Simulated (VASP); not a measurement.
Output of a VASP run:

### OUTCAR
```
 ion  position               nearest neighbor table
   1  0.000  0.000  0.000-   2 2.69   2 2.69   2 2.69   2 2.69
   2  0.250  0.250  0.250-   1 2.69   1 2.69   1 2.69   1 2.69
  LATTYP: Found a face centered cubic cell.
 ALAT       =     6.2016000000
 Subroutine PRICEL returns:
 Original cell was already a primitive cell.
 Subroutine GETGRP returns: Found 24 space group operations
The static configuration has the point symmetry T_d .
The dynamic configuration has the point symmetry T_d .
 Subroutine INISYM returns: Found 24 space group operations
 Subroutine IBZKPT returns following result:
 Found     20 irreducible k-points:

 Following reciprocal coordinates:
            Coordinates               Weight
  0.000000  0.000000  0.000000      1.000000
  0.142857  0.000000  0.000000      8.000000
  0.285714  0.000000  0.000000      8.000000
  0.428571  0.000000  0.000000      8.000000
  0.142857  0.142857  0.000000      6.000000
  0.285714  0.142857  0.000000     24.000000
  0.428571  0.142857  0.000000     24.000000
 -0.428571  0.142857  0.000000     24.000000
 -0.285714  0.142857  0.000000     24.000000
 -0.142857  0.142857  0.000000     12.000000
  0.285714  0.285714  0.000000      6.000000
  0.428571  0.285714  0.000000     24.000000
 -0.428571  0.285714  0.000000     24.000000
 -0.285714  0.285714  0.000000     12.000000
  0.428571  0.428571  0.000000      6.000000
 -0.428571  0.428571  0.000000     12.000000
  0.428571  0.285714  0.142857     24.000000
 -0.428571  0.285714  0.142857     48.000000
 -0.428571  0.428571  0.142857     24.000000
 -0.285714  0.428571  0.142857     24.000000
   k-points           NKPTS =     20   k-points in BZ     NKDIM =     20   number of bands    NBANDS=     13
   number of dos      NEDOS =    301   number of ions     NIONS =      2
   total plane-waves  NPLWV =  27000
   dimension x,y,z NGX =    30 NGY =   30 NGZ =   30
   dimension x,y,z NGXF=    60 NGYF=   60 NGZF=   60
   ions per type =               1   1
   PREC   = accura    normal or accurate (medium, high low for compatibility)
   ISTART =      0    job   : 0-new  1-cont  2-samecut
   ICHARG =      2    charge: 1-file 2-atom 10-const
   ISPIN  =      1    spin polarized calculation?
   LNONCOLLINEAR =      F non collinear calculations
   LSORBIT =      F    spin-orbit coupling
   INIWAV =      1    electr: 0-lowe 1-rand  2-diag
   ENCUT  =  400.0 eV  29.40 Ry    5.42 a.u.   7.15  7.15  7.15*2*pi/ulx,y,z
   NELM   =    100;   NELMIN=  2; NELMDL= -5     # of ELM steps
   EDIFF  = 0.1E-05   stopping-criterion for ELM
   LREAL  =      F    real-space projection
   NLSPLINE    = F    spline interpolate recip. space projectors
   LMAXMIX     =    6 max onsite mixed and CHGCAR
   VOSKOWN=      0    Vosko Wilk Nusair interpolation
   EDIFFG = 0.1E-04   stopping-criterion for IOM
   NSW    =      0    number of steps for IOM
   NBLOCK =      1;   KBLOCK =      1    inner block; outer block
   IBRION =     -1    ionic relax: 0-MD 1-quasi-New 2-CG
   NFREE  =      0    steps in history (QN), initial steepest desc. (CG)
   ISIF   =      2    stress and relaxation
   ISYM   =      2    0-nonsym 1-usesym 2-fastsym
   TEIN   =    0.0    initial temperature
   TEBEG  =    0.0;   TEEND  =   0.0 temperature during run
   SMASS  =  -3.00    Nose mass-parameter (am)
   PSTRESS=    0.0 pullay stress
   NELECT =      17.9800    total number of electrons
   EFERMI =   0.00;   METHOD = LEGACY
   ISMEAR =     0;   SIGMA  =   0.05  broadening in eV -4-tet -1-fermi 0-gaus
   IALGO  =     38    algorithm
   LDIAG  =      T    sub-space diagonalisation (order eigenvalues)
   IMIX   =      4    mixing-type and parameters
     AMIX     =   0.40;   BMIX     =  1.00
     AMIX_MAG =   1.60;   BMIX_MAG =  1.00
     AMIN     =   0.10
   GGA     = PE    functional components
   VOSKOWN =     0    Vosko Wilk Nusair interpolation
   LHFCALC =     F    Hartree Fock is set to
   LHFONE  =     F    Hartree Fock one center treatment
...
```

OSZICAR:
```
       N       E                     dE             d eps       ncg     rms          rms(c)
DAV:   1     0.100354615142E+03    0.10035E+03   -0.68020E+03   520   0.922E+02
DAV:   2    -0.337192598205E+00   -0.10069E+03   -0.96072E+02   590   0.260E+02
DAV:   3    -0.438153743877E+01   -0.40443E+01   -0.40238E+01   630   0.538E+01
DAV:   4    -0.440014403112E+01   -0.18607E-01   -0.18605E-01   575   0.382E+00
DAV:   5    -0.440025116945E+01   -0.10714E-03   -0.10714E-03   605   0.270E-01    0.726E+00
DAV:   6    -0.410922819129E+01    0.29102E+00   -0.62494E-01   749   0.120E+01    0.572E+00
DAV:   7    -0.410041057050E+01    0.88176E-02   -0.12185E-01   560   0.286E+00    0.261E+00
DAV:   8    -0.409965670499E+01    0.75387E-03   -0.14336E-02   550   0.171E+00    0.201E-01
DAV:   9    -0.409950041340E+01    0.15629E-03   -0.19740E-03   615   0.688E-01    0.701E-02
DAV:  10    -0.409950304096E+01   -0.26276E-05   -0.18442E-04   545   0.195E-01    0.321E-02
DAV:  11    -0.409951865981E+01   -0.15619E-04   -0.54323E-05   550   0.862E-02    0.170E-02
DAV:  12    -0.409951597919E+01    0.26806E-05   -0.13573E-05   540   0.568E-02    0.521E-03
DAV:  13    -0.409951620966E+01   -0.23047E-06   -0.17131E-06   439   0.938E-03
   1 F= -.40995162E+01 E0= -.40992496E+01  d E =-.533294E-03
```

OUTCAR:
```
------------------------ aborting loop because EDIFF is reached ----------------------------------------
  FORCE on cell =-STRESS in cart. coord.  units (eV):
  Direction    XX          YY          ZZ          XY          YZ          ZX
  --------------------------------------------------------------------------------------
  Total        0.3853918      0.3853918      0.3853918      0.0000000      0.0000000      0.0000000
  in kB       10.3552784     10.3552784     10.3552784      0.0000000      0.0000000      0.0000000
  external PRESSURE =      10.3552784 kB  Pullay stress =       0.0000000 kB
  volume of cell :       59.63
      direct lattice vectors                 reciprocal lattice vectors
     0.000000000  3.100800000  3.100800000    -0.161248710  0.161248710  0.161248710
     3.100800000  0.000000000  3.100800000     0.161248710 -0.161248710  0.161248710
     3.100800000  3.100800000  0.000000000     0.161248710  0.161248710 -0.161248710
  FREE ENERGIE OF THE ION-ELECTRON SYSTEM (eV)
  ---------------------------------------------------
  free  energy   TOTEN  =        -4.0995162097 eV

  energy  without entropy=       -4.0989829159  energy(sigma->0) =       -4.09924956
```
(Selected blocks of OUTCAR.)

### POSCAR
```
HgSe
1
    0.0000000000     3.1008000000     3.1008000000
    3.1008000000     0.0000000000     3.1008000000
    3.1008000000     3.1008000000     0.0000000000
Hg Se
1 1
Direct
  0.0000000000   0.0000000000   0.0000000000
  0.2500000000   0.2500000000   0.2500000000
```

Question: Reconstruct the remaining input files.

Answer: This is not unique; one that fits is the input of the run itself, PBE GGA, plane waves, VASP's PBE PAW potentials (set 64).

**KPOINTS**
```
Regular mesh
0
G
  7 7 7
0 0 0
```

INCAR:
```
ISMEAR = 0   ! Gaussian
EDIFF = 1E-6   ! SCF stop (eV)
PREC = Accurate
LWAVE = F
LASPH = T
ENCUT = 400
SIGMA = 0.05   ! width (eV)
LCHARG = F
ISIF = 2   ! forces and stress, cell fixed
NELECT = 17.98
SYSTEM = HgSe
GGA = PE   ! PBE
ALGO = Normal
LMAXMIX = 6   ! l cut-off of mixed one-centre charges
LREAL = F   ! projection in real space or not
NELM = 100   ! most electronic steps
```

POTCAR, in this order: Hg Se (PBE.64 set). Program: vasp_std.

The cell is charged, with a uniform compensating background.

The compound is HgSe in the zinc blende structure. The cell was not relaxed at this level. The run is one of a series of settings (NELECT = 17.98 against the base run), some of them coarse on purpose.
